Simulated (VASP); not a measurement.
Level of theory: r2SCAN meta-GGA, VASP's PBE PAW potentials (set 64) (plane waves; VASP).

VASP input:

KPOINTS_OPT:
```
k-points along high-symmetry lines
5
Line-mode
Reciprocal
  0.000000   0.000000   0.000000 ! GAMMA
  0.500000   0.000000   0.000000 ! X

  0.500000   0.000000   0.000000 ! X
  0.500000   0.500000   0.000000 ! S

  0.500000   0.500000   0.000000 ! S
  0.000000   0.500000   0.000000 ! Y

  0.000000   0.500000   0.000000 ! Y
  0.000000   0.000000   0.000000 ! GAMMA

  0.000000   0.000000   0.000000 ! GAMMA
  0.000000   0.000000   0.500000 ! Z

  0.000000   0.000000   0.500000 ! Z
  0.500000   0.000000   0.500000 ! U

  0.500000   0.000000   0.500000 ! U
  0.500000   0.500000   0.500000 ! R

  0.500000   0.500000   0.500000 ! R
  0.000000   0.500000   0.500000 ! T

  0.000000   0.500000   0.500000 ! T
  0.000000   0.000000   0.500000 ! Z

  0.500000   0.000000   0.000000 ! X
  0.500000   0.000000   0.500000 ! U

  0.000000   0.500000   0.000000 ! Y
  0.000000   0.500000   0.500000 ! T

  0.500000   0.500000   0.000000 ! S
  0.500000   0.500000   0.500000 ! R
```

### KPOINTS
```
Automatic mesh
0
Gamma
6 11 6
0 0 0
```

POSCAR:
```
SiRh
1
    5.5408698163    -0.0000000000     0.0000000000
    0.0000000000     3.0816813076     0.0000000000
    0.0000000000     0.0000000000     6.3883400022
Si Rh
4 4
Direct
  0.1836632013   0.2500000000   0.4436554264
  0.8163367987   0.7500000000   0.5563445736
  0.3163367987   0.7500000000   0.9436554264
  0.6836632013   0.2500000000   0.0563445736
  0.0021572484   0.2500000000   0.7973486590
  0.9978427516   0.7500000000   0.2026513410
  0.4978427516   0.7500000000   0.2973486590
  0.5021572484   0.2500000000   0.7026513410
```

### INCAR
```
SYSTEM = SiRh
PREC = Accurate; ENCUT = 400; LREAL = .FALSE.
LASPH = .TRUE.
EDIFF = 1E-7; NELM = 100; ALGO = Normal
LMAXMIX = 4; LMIXTAU = .TRUE.
ISMEAR = -5
METAGGA = R2SCAN
ISIF = 2
LWAVE = .FALSE.; LCHARG = .FALSE.; LORBIT = 11
NEDOS = 601
LEFG = .TRUE.
```

POTCAR, in this order: Si Rh_pv (PBE.64 set). Program: vasp_std.

### Question
What does the run give for the energy per atom (σ→0), band gap (over mesh and band path)?

### Answer

The energy per atom (σ→0) comes out as -17.298 eV/atom and the band gap (over mesh and band path) comes out as none (metal, semimetal or under 0.01 eV).

File OSZICAR:
```
...
DAV:  16    -0.138384736733E+03   -0.19045E-04   -0.20842E-05  9300   0.398E-02    0.315E-03
DAV:  17    -0.138384734484E+03    0.22483E-05   -0.36081E-06  9364   0.151E-02    0.182E-03
DAV:  18    -0.138384736113E+03   -0.16283E-05   -0.15489E-06  8577   0.693E-03    0.584E-04
DAV:  19    -0.138384735865E+03    0.24736E-06   -0.79498E-08  5326   0.188E-03    0.204E-04
DAV:  20    -0.138384736146E+03   -0.28024E-06   -0.30263E-08  4980   0.986E-04    0.789E-05
DAV:  21    -0.138384736047E+03    0.98218E-07   -0.48796E-09  4865   0.458E-04
   1 F= -.13838474E+03 E0= -.13838474E+03  d E =0.000000E+00
       N       E                     dE             ncg
```

The structure comes from a computed database's SiRh entry (Pnma); how it stands against other phases isn't given here. It was relaxed first.
